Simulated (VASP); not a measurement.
**From one sheet to two: GaS monolayer**

What are the lattice, gap and band positions of GaS monolayer, and what does a second sheet change?

Main program and level: VASP 6.6.1; optB86b-vdW; plane waves and PAW (Ga, S), in the first sound run; inputs show where later runs differ.

This is a report of a sequence of runs, with most program output left out.

## (1) The structure

The cell holds 4 atoms: 2 Ga and 2 S. Cell: a = 3.640 Å, b = 3.640 Å, c = 22.000 Å, α = 90.0°, β = 90.0°, γ = 120.0°. Vacuum lies along c.

Coordinates:

```xyz
4
Lattice="3.6400 0.0000 0.0000 -1.8200 3.1523 0.0000 0.0000 0.0000 22.0000" Properties=species:S:1:pos:R:3
Ga    0.0000    2.1016    9.7650
Ga    0.0000    2.1016   12.2350
S     1.8200    1.0508    8.6750
S     1.8200    1.0508   13.3250
```

## (2) Relaxing the monolayer

The sheet's cell relaxes in its plane with the atoms, while the vacuum is kept.

INCAR reads:

```
SYSTEM = GaS
PREC = Normal
ENCUT = 350
EDIFF = 1E-06
NELM = 120
ISMEAR = 0
SIGMA = 0.03
LREAL = .FALSE.
ALGO = Normal
GGA = MK
AGGAC = 0
LUSE_VDW = .TRUE.
PARAM1 = 0.1234
PARAM2 = 1
LASPH = .TRUE.
NBANDS = 15
LORBIT = 11
LWAVE = .FALSE.
LCHARG = .FALSE.
KPAR = 4
IBRION = 2
NSW = 50
ISIF = 3
EDIFFG = -0.015
POTIM = 0.4
IDIPOL = 3
LDIPOL = .TRUE.
DIPOL = 0.5 0.5 0.5
LATTICE_CONSTRAINTS = .TRUE. .TRUE. .FALSE.
```

POSCAR reads:

```
GaS
1.0
    3.6400000000      0.0000000000      0.0000000000
   -1.8200000000      3.1523324698      0.0000000000
    0.0000000000      0.0000000000     22.0000000000
Ga S
2 2
Direct
    0.3333333333      0.6666666667      0.4438636364
    0.3333333333      0.6666666667      0.5561363636
    0.6666666667      0.3333333333      0.3943181818
    0.6666666667      0.3333333333      0.6056818182
```

KPOINTS reads:

```
Automatic mesh
0
Gamma
12 12 1
0 0 0
```

The projector-augmented-wave data sets are Ga and S (PBE family, release 64).

Started as:

```sh
> mpirun -np 4 vasp_std
```

The job ended after 5 min (4 MPI ranks of AMD EPYC 7R43, shared host; peak memory 1.5 GiB).

The gap is read on the k-mesh alone, so it is an upper bound where the band edges lie off the mesh. The PAW data sets were made with PBE, which is usual practice but a small mismatch for other functionals. The data set Ga keeps the semicore shell frozen, which is cheaper and a little less accurate. The run keeps the 12 symmetry operations of its start, so it cannot find a distortion of lower symmetry.

The steps of the relaxation:

```tsv
step	energy less that of the first step (eV)	largest force (eV/Å)	pressure (GPa)	volume (Å³)
1	0.0000	0.0711	-0.20	252.44
2	-0.0034	0.0850	0.00	250.02
3	-0.0038	0.1008	0.09	249.03
4	-0.0045	0.0438	0.05	248.79
5	-0.0045	0.0402	0.05	248.80
6	-0.0047	0.0319	0.04	248.80
7	-0.0050	0.0088	-0.02	248.78
```

```tsv
cell as run	before	after	change
a (Å)	3.640	3.613	-0.7 %
b (Å)	3.640	3.613	-0.7 %
```

The atoms that moved most (Å, along periodic axes as changes of fractional coordinates times the final cell, across vacuum about the mean position):

```tsv
atom	dx	dy	dz	length
S4	0.000	0.000	0.015	0.015
S3	0.000	0.000	-0.015	0.015
```

The relaxed structure:

```xyz
4
Lattice="3.6135 0.0000 0.0000 -1.8067 3.1294 0.0000 0.0000 0.0000 22.0000" Properties=species:S:1:pos:R:3
Ga    0.0000    2.0863    9.7681
Ga    0.0000    2.0863   12.2319
S     1.8067    1.0431    8.6598
S     1.8067    1.0431   13.3402
```

Numbers from this step:

```
electronic cycles              : 47
electrons                      : 18
free energy (TOTEN)            : -11.21 eV
Fermi energy                   : -3.394 eV
metallic                       : no
dipole moment                  : 0, 0, 0 e·Å
gap on the k-mesh              : 2.531 eV
least direct gap on the k-mesh : 2.644 eV
```

The run ended after 7 ionic steps, 0.005 eV below its first step, once forces and stress met EDIFFG = -0.015.

## (3) A second relaxation

The plane waves were chosen for the start cell, so the relaxation is repeated from its end.

INCAR: that of step 2 with these lines changed.

```diff
@@ -21,3 +21,3 @@
 IBRION = 2
-NSW = 50
+NSW = 30
 ISIF = 3
```

POSCAR reads:

```
GaS
1.0
    3.6134940726      0.0000000000      0.0000000000
   -1.8067470363      3.1293776633      0.0000000000
    0.0000000000      0.0000000000     22.0000000000
Ga S
2 2
Direct
    0.3333333333      0.6666666667      0.4440028664
    0.3333333333      0.6666666667      0.5559971336
    0.6666666667      0.3333333333      0.3936283777
    0.6666666667      0.3333333333      0.6063716223
```

KPOINTS is that of step 2.

Started as:

```sh
> mpirun -np 4 vasp_std
```

Elapsed: 87 s, on 4 MPI ranks; peak memory 1.5 GiB.

Little changed from the start: no atom moved by 0.005 Å and no cell edge by 0.1 %.

Numbers from this step:

* electronic cycles: 19
* Fermi energy: -3.393 eV

The start already met the threshold, so nothing moved.

## (4) Vacuum level and density of states

A static run writes the electrostatic potential without exchange and correlation (LVHAR), which is flat in the vacuum and gives the level to count from. The dipole correction cancels the field that unlike faces would set up across the vacuum.

INCAR reads:

```
SYSTEM = GaS
PREC = Normal
ENCUT = 350
EDIFF = 1E-06
NELM = 120
ISMEAR = 0
SIGMA = 0.03
LREAL = .FALSE.
ALGO = Fast
GGA = MK
AGGAC = 0
LUSE_VDW = .TRUE.
PARAM1 = 0.1234
PARAM2 = 1
LASPH = .TRUE.
NBANDS = 15
LORBIT = 11
LWAVE = .FALSE.
LCHARG = .TRUE.
IDIPOL = 3
LDIPOL = .TRUE.
DIPOL = 0.5 0.5 0.5
LVHAR = .TRUE.
LVACPOTAV = .TRUE.
NEDOS = 1500
LELF = .TRUE.
```

POSCAR is that of step 3.

KPOINTS is that of step 3.

KPOINTS_OPT reads:

```
Line mode
14
Line-mode
Reciprocal
  0.00000000   0.00000000   0.00000000 GAMMA
  0.50000000   0.00000000   0.00000000 M

  0.50000000   0.00000000   0.00000000 M
  0.33333333   0.33333333   0.00000000 K

  0.33333333   0.33333333   0.00000000 K
  0.00000000   0.00000000   0.00000000 GAMMA
```

Started as:

```sh
> mpirun -np 4 vasp_std
```

Wall time 51 s (4 MPI ranks); peak memory 0.84 GiB.

This step gave:

```
electronic cycles                                 : 20
Fermi energy                                      : -3.425 eV
least gap on mesh and path                        : 2.527 eV
least direct gap on mesh and path                 : 2.644 eV
vacuum levels                                     : 2.908, 2.908 eV
ionisation potentials of the upper and lower face : 6.459, 6.459 eV
electron affinities of the upper and lower face   : 3.932, 3.932 eV
```

The electronic bands at the labelled points (eV, zero at the valence-band top; v1 is the highest filled band, c1 the lowest empty one):

```tsv
point	v4	v3	v2	v1	c1	c2	c3	c4
Γ	-0.76	-0.67	-0.67	-0.12	2.53	3.69	5.42	5.42
0.46 of the way	-2.21	-1.39	-1.24	-0.06	3.38	3.55	5.55	5.58
M	-2.01	-1.81	-1.76	-1.16	2.55	2.76	4.67	4.89
0.54 of the way	-2.92	-2.36	-1.58	-1.16	2.97	3.49	5.02	5.62
K	-3.60	-2.11	-1.49	-1.31	2.73	3.80	4.93	5.78
0.46 of the way	-2.32	-2.06	-2.04	-0.22	3.66	3.91	4.89	6.11
Γ	-0.76	-0.67	-0.67	-0.12	2.53	3.69	5.42	5.42
```

Of the projections kept (Ga, S), the largest for each band there; the rest of the weight can lie on other orbitals:

```tsv
point	v4	v3	v2	v1	c1	c2	c3	c4
Γ	S 0.78	S 0.80	S 0.80	S 0.65	Ga 0.52	Ga 0.75	Ga 0.93	Ga 0.93
M	S 0.66	S 0.70	S 0.77	Ga 0.60	Ga 0.60	Ga 0.69	Ga 0.84	Ga 0.79
K	S 0.63	S 0.74	S 0.82	Ga 0.75	Ga 0.64	Ga 0.67	Ga 0.55	Ga 0.74
Γ	S 0.78	S 0.80	S 0.80	S 0.65	Ga 0.52	Ga 0.75	Ga 0.93	Ga 0.93
```

Zero at the Fermi level. Table of planar average of the electrostatic potential by height:

height (Å), planar average of the electrostatic potential (eV) and a bar from the least value:
```
        0        6.3 ##############################
        1        6.3 ##############################
        2        6.3 ##############################
        3        6.3 ##############################
        4        6.3 ##############################
        5        6.3 ##############################
        6        6.3 ##############################
        7        6.1 ##############################
        8        0.7 ####################
        9      -10.1 
       10       -1.1 ################
       11        2.9 ########################
       12       -1.1 ################
       13      -10.1 
       14        0.7 ####################
       15        6.1 ##############################
       16        6.3 ##############################
       17        6.3 ##############################
       18        6.3 ##############################
       19        6.3 ##############################
       20        6.3 ##############################
       21        6.3 ##############################
```

Density of states in the PAW spheres, an atom over height of the layer and energy from the Fermi level.

Ten even steps from '_' (0.00 states/eV) to '@' (1.04 states/eV), each cell a mean:
```
________
........
::::::::
::::::::
==----==
**::::**
@@----@@
@@====@@
--::::--
==----==
==----==
........
________
________
........
..::::..
--####--
..----..
..====..
________
________
________
```
Columns: height of the layer (Å) from 8.7 to 13.3 (not evenly spaced); rows upwards: energy from the Fermi level (eV) from -7.9 to 0.5.

Valence density in the ca plane at fractional y = 0.333, with atoms of S within 0.2 Å of it. It is the smooth field of the valence electrons, not physical close to the nuclei.

Ten even steps from '0' (0.0 e/Å³) to '9' (1.1 e/Å³), each cell a mean:
```
00000000000000000024664210000113565310000000
00000000000000000159998310000126999720000000
00000000000000000279359410000137817941000000
00000000000000000269679410000137958831000000
00000000000000000136896310000124898520000000
00000000000000000012343210000112343100000000
00000000000000000000111111101111111000000000
00000000000000000000011111111111110000000000
00000000000000000001122111000112221000000000
```
Columns run along c (16.0 Å, from fractional 0.06 to 0.78 of the cell), rows up along a (3.6 Å). Atoms in or near the plane, at fractional coordinates: S at (0.39, 0.67), S at (0.61, 0.67).

ELF in the ca plane at fractional y = 0.333, with atoms of S within 0.2 Å of it. It is the smooth field of the valence electrons, not physical close to the nuclei.

Ten even steps from '0' (0.00) to '9' (0.93), each cell a mean:
```
00000000000000014688888752111247888886420000
00000000000012246899888852000258888998741000
00000000000020147999636862000257735999753200
00000000000001347999757862000258757999741000
00000000000000125799988852101257889998631100
00000000000100002467787643333346787764210000
00000000000000000011234445666544432110000000
00000000000000000000123456676654321000000000
00000000000000000134566544454445665432000000
```
Columns run along c (16.0 Å, from fractional 0.06 to 0.78 of the cell), rows up along a (3.6 Å). Atoms in or near the plane, at fractional coordinates: S at (0.39, 0.67), S at (0.61, 0.67).

The map of layer states is cut here 0.5 eV above the Fermi level, so it leaves out the states above that.

The vacuum level lies 6.46 eV above the highest filled level at the upper face; both faces agree, as the slab has next to no dipole.

The program found no field-free point at its default tolerance, but its printed level agrees with the flat part of the planar average.

## (5) The slab in a field, field -0.1

A field across the slab, with the atoms held, gives the electronic response: the dipole changes linearly with the field, and the energy has a linear term from the slab's own dipole and a quadratic one from its polarisability.

INCAR: that of step 4 with these lines changed.

```diff
@@ -18,3 +18,4 @@
 LWAVE = .FALSE.
-LCHARG = .TRUE.
+LCHARG = .FALSE.
+KPAR = 4
 IDIPOL = 3
@@ -22,5 +23,2 @@
 DIPOL = 0.5 0.5 0.5
-LVHAR = .TRUE.
-LVACPOTAV = .TRUE.
-NEDOS = 1500
-LELF = .TRUE.
+EFIELD = -0.1
```

POSCAR is that of step 4.

KPOINTS is that of step 4.

Started as:

```sh
> mpirun -np 4 vasp_std
```

It took 75 s on 4 MPI ranks; peak memory 1.5 GiB.

Numbers from this step:

```
electronic cycles : 17
Fermi energy      : -3.397 eV
dipole moment     : 0, 0, -0.03986 e·Å
```

VASP counts the dipole in electrons times Å, so a positive number points the physical dipole along −c. A positive EFIELD is likewise a physical field along −c.

Energy at zero smearing: -11.20805 eV.

## (6) The slab in a field, field 0.1

INCAR: that of step 5 with these lines changed.

```diff
@@ -23,2 +23,2 @@
 DIPOL = 0.5 0.5 0.5
-EFIELD = -0.1
+EFIELD = 0.1
```

POSCAR is that of step 5.

KPOINTS is that of step 5.

Started as:

```sh
> mpirun -np 4 vasp_std
```

Wall time 65 s (4 MPI ranks); peak memory 1.5 GiB; 4.3 min of CPU time.

Numbers from this step:

```
Fermi energy  : -3.398 eV
dipole moment : 0, 0, 0.03986 e·Å
```

Energy at zero smearing: -11.20805 eV.

## (7) With spin-orbit coupling

This step: optB86b-vdW, spin-orbit coupling; plane waves and PAW (Ga, S) (VASP 6.6.1).

For heavy elements spin-orbit coupling shifts the highest filled levels.

INCAR: that of step 6 with these lines changed.

```diff
@@ -15,4 +15,7 @@
 LASPH = .TRUE.
-NBANDS = 15
-LORBIT = 11
+LNONCOLLINEAR = .TRUE.
+MAGMOM = 0 0 0 0 0 0 0 0 0 0 0 0
+NBANDS = 30
+GGA_COMPAT = .FALSE.
+LSORBIT = .TRUE.
 LWAVE = .FALSE.
@@ -23,2 +26 @@
 DIPOL = 0.5 0.5 0.5
-EFIELD = 0.1
```

POSCAR is that of step 6.

KPOINTS is that of step 6.

KPOINTS_OPT is that of step 4.

Started as:

```sh
> mpirun -np 4 vasp_ncl
```

Wall time 3.8 min (4 MPI ranks); peak memory 2.8 GiB.

Numbers from this step:

| Property | Result |
| --- | --- |
| Fermi energy | -3.378 eV |
| least gap on mesh and path | 2.525 eV |
| least direct gap on mesh and path | 2.640 eV |
| dipole moment | 0, 0, 0 e·Å |

On-site spin-orbit energy by atom:

```tsv
atom	on-site spin-orbit energy (eV)
Ga1	-0.0046
Ga2	-0.0046
S3	-0.0019
S4	-0.0019
```

Electronic bands along the path, in eV, zero at the valence-band top; v1 is the highest filled band, c1 the lowest empty one:

```tsv
point	v4	v3	v2	v1	c1	c2	c3	c4
Γ	-0.64	-0.64	-0.12	-0.12	2.52	2.52	3.68	3.68
0.46 of the way	-1.24	-1.24	-0.06	-0.06	3.38	3.38	3.54	3.54
M	-1.76	-1.76	-1.16	-1.16	2.54	2.54	2.76	2.76
0.54 of the way	-1.59	-1.58	-1.17	-1.15	2.96	2.97	3.47	3.50
K	-1.50	-1.48	-1.32	-1.30	2.72	2.74	3.78	3.81
0.46 of the way	-2.05	-2.03	-0.22	-0.22	3.65	3.67	3.89	3.92
Γ	-0.64	-0.64	-0.12	-0.12	2.52	2.52	3.68	3.68
```

The path shows an indirect gap of 2.52 eV (valence top between K and Γ, conduction bottom at Γ). The least direct gap is 2.64 eV.

## (8) A rigid stacking

This step: optB86b-vdW; plane waves and PAW (Ga, S) (VASP 6.6.1).

System of this step: bilayer of GaS monolayer. The cell holds 8 atoms: 4 Ga and 4 S. Cell: a = 3.613 Å, b = 3.613 Å, c = 29.461 Å, α = 90.0°, β = 90.0°, γ = 120.0°. upper sheet same orientation, shifted by (0.00, 0.00). Vacuum lies along c.

Two rigid sheets are set at a typed distance in several high-symmetry stackings, to find where to start. The upper sheet is shifted or turned in the plane and never flipped over.

INCAR reads:

```
SYSTEM = GaS
PREC = Normal
ENCUT = 350
EDIFF = 1E-05
NELM = 120
ISMEAR = 0
SIGMA = 0.03
LREAL = .FALSE.
ALGO = Fast
GGA = MK
AGGAC = 0
LUSE_VDW = .TRUE.
PARAM1 = 0.1234
PARAM2 = 1
LASPH = .TRUE.
NBANDS = 26
LORBIT = 11
LWAVE = .FALSE.
LCHARG = .FALSE.
KPAR = 4
IDIPOL = 3
LDIPOL = .TRUE.
DIPOL = 0.5 0.5 0.5
```

POSCAR reads:

```
GaS
1.0
    3.6134940726      0.0000000000      0.0000000000
   -1.8067470363      3.1293776633      0.0000000000
    0.0000000000      0.0000000000     29.4607027624
Ga S
4 4
Direct
    0.3333333300      0.6666666700      0.3261374600
    0.3333333300      0.6666666700      0.4097700200
    0.3333333300      0.6666666700      0.5902299800
    0.3333333300      0.6666666700      0.6738625400
    0.6666666700      0.3333333300      0.2885199300
    0.6666666700      0.3333333300      0.4473875400
    0.6666666700      0.3333333300      0.5526124600
    0.6666666700      0.3333333300      0.7114800700
```

KPOINTS is that of step 7.

Started as:

```sh
> mpirun -np 4 vasp_std
```

It took 87 s on 4 MPI ranks; peak memory 1.9 GiB.

This step gave:

- electrons: 36
- free energy (TOTEN): -22.45 eV
- Fermi energy: -1.454 eV
- gap on the k-mesh: 1.881 eV
- least direct gap on the k-mesh: 1.954 eV

Force by atom:

```tsv
atom	x (eV/Å)	y (eV/Å)	z (eV/Å)	size
Ga1	0.000	0.000	-0.019	0.019
Ga2	0.000	0.000	-0.106	0.106
Ga3	0.000	0.000	0.106	0.106
Ga4	0.000	0.000	0.019	0.019
S5	0.000	0.000	-0.002	0.002
S6	0.000	0.000	-0.403	0.403
S7	0.000	0.000	0.403	0.403
S8	0.000	0.000	0.002	0.002
```

Energy at zero smearing: -22.45074 eV.

## (9) A rigid stacking

INCAR is that of step 8.

POSCAR reads:

```
GaS
1.0
    3.6134940726      0.0000000000      0.0000000000
   -1.8067470363      3.1293776633      0.0000000000
    0.0000000000      0.0000000000     29.4607027624
Ga S
4 4
Direct
    0.3333333300      0.6666666700      0.3261374600
    0.3333333300      0.6666666700      0.4097700200
    0.6666666700      0.3333333300      0.5902299800
    0.6666666700      0.3333333300      0.6738625400
    0.6666666700      0.3333333300      0.2885199300
    0.6666666700      0.3333333300      0.4473875400
    0.0000000000      1.0000000000      0.5526124600
    0.0000000000      1.0000000000      0.7114800700
```

KPOINTS is that of step 8.

Started as:

```sh
> mpirun -np 4 vasp_std
```

Elapsed: 93 s, on 4 MPI ranks; peak memory 1.9 GiB.

Energy at zero smearing: -22.63625 eV.

## (10) A rigid stacking

INCAR is that of step 9.

POSCAR: that of step 9 with these lines changed.

```diff
@@ -14,3 +14,3 @@
     0.6666666700      0.3333333300      0.4473875400
-    0.0000000000      1.0000000000      0.5526124600
-    0.0000000000      1.0000000000      0.7114800700
+    0.3333333300      0.6666666700      0.5526124600
+    0.3333333300      0.6666666700      0.7114800700
```

KPOINTS is that of step 9.

Started as:

```sh
> mpirun -np 4 vasp_std
```

Elapsed: 67 s, on 4 MPI ranks; peak memory 1.9 GiB; 4.4 min of CPU time.

Energy at zero smearing: -22.63479 eV.

## (11) A rigid stacking

INCAR is that of step 10.

POSCAR reads:

```
GaS
1.0
    3.6134940726      0.0000000000      0.0000000000
   -1.8067470363      3.1293776633      0.0000000000
    0.0000000000      0.0000000000     29.4607027624
Ga S
4 4
Direct
    0.3333333300      0.6666666700      0.3261374600
    0.3333333300      0.6666666700      0.4097700200
    0.0000000000      1.0000000000      0.5902299800
    0.0000000000      1.0000000000      0.6738625400
    0.6666666700      0.3333333300      0.2885199300
    0.6666666700      0.3333333300      0.4473875400
    0.6666666700      0.3333333300      0.5526124600
    0.6666666700      0.3333333300      0.7114800700
```

KPOINTS is that of step 10.

Started as:

```sh
> mpirun -np 4 vasp_std
```

Wall time 76 s (4 MPI ranks); peak memory 1.9 GiB.

Energy at zero smearing: -22.45337 eV.

## (12) A rigid stacking

INCAR is that of step 11.

POSCAR reads:

```
GaS
1.0
    3.6134940726      0.0000000000      0.0000000000
   -1.8067470363      3.1293776633      0.0000000000
    0.0000000000      0.0000000000     29.4607027624
Ga S
4 4
Direct
    0.3333333300      0.6666666700      0.3261374600
    0.3333333300      0.6666666700      0.4097700200
    0.3333333300      0.6666666700      0.5902299800
    0.3333333300      0.6666666700      0.6738625400
    0.6666666700      0.3333333300      0.2885199300
    0.6666666700      0.3333333300      0.4473875400
    1.0000000000      0.0000000000      0.5526124600
    1.0000000000      0.0000000000      0.7114800700
```

KPOINTS is that of step 11.

Started as:

```sh
> mpirun -np 4 vasp_std
```

Elapsed: 71 s, on 4 MPI ranks; peak memory 1.9 GiB; 4.7 min of CPU time.

Energy at zero smearing: -22.63513 eV.

## (13) Relaxing the bilayer

The lowest stacking relaxes at the monolayer's lattice.

INCAR: that of step 12 with these lines changed.

```diff
@@ -3,3 +3,3 @@
 ENCUT = 350
-EDIFF = 1E-05
+EDIFF = 1E-07
 NELM = 120
@@ -20,2 +20,8 @@
 KPAR = 4
+IBRION = 2
+NSW = 70
+ISIF = 2
+EDIFFG = -0.004
+POTIM = 0.8
+MAXMIX = 40
 IDIPOL = 3
```

POSCAR reads:

```
GaS
1.0
    3.6134940726      0.0000000000      0.0000000000
   -1.8067470363      3.1293776633      0.0000000000
    0.0000000000      0.0000000000     29.4607027624
Ga S
4 4
Direct
    0.3333333300      0.6666666700      0.3261374600
    0.3333333300      0.6666666700      0.4097700200
    0.6666666700      0.3333333300      0.5902299800
    0.6666666700      0.3333333300      0.6738625400
    0.6666666700      0.3333333300      0.2885199300
    0.6666666700      0.3333333300      0.4473875400
    0.0000000000      1.0000000000      0.5526124600
    0.0000000000      1.0000000000      0.7114800700
```

KPOINTS is that of step 12.

Started as:

```sh
> mpirun -np 4 vasp_std
```

The job ended after 4.9 min (4 MPI ranks; peak memory 1.9 GiB).

The run keeps the 6 symmetry operations of its start, so it cannot find a distortion of lower symmetry.

Hardly anything moved in the relaxation; the energy changed by under 0.2 meV an atom.

Numbers from this step:

| Item | Value |
| --- | --- |
| electronic cycles | 46 |
| Fermi energy | -1.660 eV |
| dipole moment | 0, 0, -0.001003 e·Å |
| gap on the k-mesh | 2.087 eV |
| least direct gap on the k-mesh | 2.120 eV |

The run ended after 5 ionic steps, 0.000 eV below its first step, once the forces on the free atoms met EDIFFG = -0.004.

[end of part 1 of 2]

[Lines on the potential files, build, host, timing and source positions are cut from VASP's logs without a mark.]

[Logs are printed without paths, hosts, clocks, repeated set-up lines and the standing remarks that a program may print on its own settings, such as how far it seeks lower states.]

[Hosts, paths, dates, database ids (printed as entryN), source tags and the programs' standing remarks are cut or masked in the printed files.]

[Runs that stopped without an error message from VASP are left out.]

[In band tables of VASP the shares of atoms and orbitals are scaled to a sum of 1 inside the atoms' spheres.]
